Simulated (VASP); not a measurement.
# AgF in VASP 6.6.1, single-point calculation

INCAR

```
ENCUT = 520
ISIF = 2
LREAL = .FALSE.
NELM = 94
ISMEAR = -1
LASPH = .TRUE.
EDIFF = 1E-7
IBRION = -1
NBANDS = 16
BMIX = 0.0001
PREC = Accurate
SIGMA = 0.02
LWAVE = .FALSE.
LCHARG = .FALSE.
GGA = PE
NSW = 0
IMIX = 1
AMIX = 2
```

KPOINTS

```
KPOINTS created by Atomic Simulation Environment
0
Gamma
8 8 8
0 0 0
```

POSCAR

```
Ag F
 1.0000000000000000
    -0.0534836296000000    2.6206978479999998    2.6206978479999998
     2.6206978479999998   -0.0534836296000000    2.6206978479999998
     2.6206978479999998    2.6206978479999998   -0.0534836296000000
 Ag  F
   1   1
Cartesian
 -0.0243272894109674 -0.0243272894109674 -0.0243272894109674
  1.3213053060109672  1.3213053060109672  1.3213053060109672
```

The recommended PBE PAW datasets give the neutral cell 18 valence electrons.

Command

```
mpirun -np 1 vasp_std
```

OSZICAR

```
N       E                     dE             d eps       ncg     rms          rms(c)
DAV:   1     0.100358915566E+03    0.10036E+03   -0.94058E+03  2104   0.104E+03
DAV:   2    -0.443575245611E+01   -0.10479E+03   -0.96913E+02  2464   0.248E+02
DAV:   3    -0.713405513807E+01   -0.26983E+01   -0.26939E+01  2488   0.419E+01
DAV:   4    -0.714568694548E+01   -0.11632E-01   -0.11632E-01  2624   0.290E+00
DAV:   5    -0.714578247435E+01   -0.95529E-04   -0.95529E-04  2576   0.265E-01    0.680E+00
DAV:   6    -0.398423085004E+02   -0.32697E+02   -0.85170E+01  2248   0.995E+01    0.417E+01
DAV:   7    -0.918927646729E+03   -0.87909E+03   -0.55714E+03  4104   0.506E+02    0.152E+02
DAV:   8    -0.875950795168E+04   -0.78406E+04   -0.74310E+04  3104   0.192E+03    0.211E+03
DAV:   9    -0.221355835143E+05   -0.13376E+05   -0.12323E+05  4160   0.146E+03    0.424E+03
```

Standard output (part)

```
POSCAR found type information on POSCAR AgF
 POSCAR found :  2 types and       2 ions
 LDA part: xc-table for (Slater+PW92), standard interpolation
 POSCAR, INCAR and KPOINTS ok, starting setup
 WAVECAR not read
 entering main loop
|     EEEEEEE  RRRRRR   RRRRRR   OOOOOOO  RRRRRR      ###     ###     ###     |
|     E        R     R  R     R  O     O  R     R     ###     ###     ###     |
|     E        R     R  R     R  O     O  R     R     ###     ###     ###     |
|     EEEEE    RRRRRR   RRRRRR   O     O  RRRRRR       #       #       #      |
|     E        R    R   R    R   O     O  R    R      ###     ###     ###     |
|     EEEEEEE  R     R  R     R  OOOOOOO  R     R     ###     ###     ###     |
|     ERROR FEXCP: supplied Exchange-correletion table                        |
|      is too small, maximal index : 4433                                     |
|       ---->  I REFUSE TO CONTINUE WITH THIS SICK JOB ... BYE!!! <----       |
```

VASP stopped with an error.

The fault: mixing far too strong.

The run took about 21 s on one core of a shared host (Intel Xeon Platinum 8488C) and held 0.18 GiB at most.
